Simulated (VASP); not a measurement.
Method: PBEsol GGA, VASP's PBE PAW potentials (set 64) (plane waves; VASP).

VASP ran on this input.

File POSCAR:
```
NbN
1
    0.0000000000     2.1683826158     2.1683826158
    2.1683826158    -0.0000000000     2.1683826158
    2.1683826158     2.1683826158     0.0000000000
Nb N
1 1
Direct
  0.0000000000   0.0000000000   0.0000000000
  0.5000000000   0.5000000000   0.5000000000
```

KPOINTS:
```
Regular mesh
0
gamma
  14 14 14
0 0 0
```

### INCAR
```
ALGO  =  Normal
EDIFF  =  1E-6
EDIFFG  =  -0.02
ENCUT  =  620
GGA  =  PS
IBRION  =  2
ISIF  =  3
ISMEAR  =  1
LASPH  =  .TRUE.
LCHARG  =  .FALSE.
LMAXMIX  =  4
LREAL  =  .FALSE.
LWAVE  =  .FALSE.
NELM  =  100
NSW  =  40
PREC  =  Accurate
PSTRESS  =  100
SIGMA  =  0.1
SYSTEM  =  NbN
```

POTCAR, in this order: Nb_sv N (PBE.64 set). Program: vasp_std.

Q: Estimate the energy per atom (σ→0), pressure, band gap (on the k-mesh).

A: 
| Item | Result |
|---|---|
| energy per atom (σ→0) | -10.942 eV/atom |
| band gap (on the k-mesh) | none (metal, semimetal or under 0.01 eV) |
| pressure | 9.92 GPa |

File OSZICAR:
```
...
DAV:   7    -0.219033991295E+02    0.11661E+00   -0.65781E-01  3717   0.960E+00    0.294E+00
DAV:   8    -0.218870958512E+02    0.16303E-01   -0.17681E-01  3651   0.442E+00    0.724E-01
DAV:   9    -0.218840402662E+02    0.30556E-02   -0.38509E-02  3895   0.203E+00    0.465E-01
DAV:  10    -0.218837910575E+02    0.24921E-03   -0.27381E-03  3663   0.706E-01    0.118E-01
DAV:  11    -0.218837260209E+02    0.65037E-04   -0.49936E-04  3515   0.230E-01    0.318E-02
DAV:  12    -0.218837270954E+02   -0.10745E-05   -0.25161E-05  4052   0.691E-02    0.740E-03
DAV:  13    -0.218837270970E+02   -0.16548E-08   -0.13981E-06  2360   0.148E-02
   1 F= -.20611024E+02 E0= -.20610782E+02  d E =-.206110E+02
```

The compound is NbN in the rock salt structure, the cubic δ form, which competes with hexagonal ones. It was relaxed first under an external pressure of 10 GPa. With PSTRESS set, F and E0 in the last line of OSZICAR include the pressure–volume term, while the energy in the table leaves it out. VASP warned that the highest band is occupied, so more bands are needed.
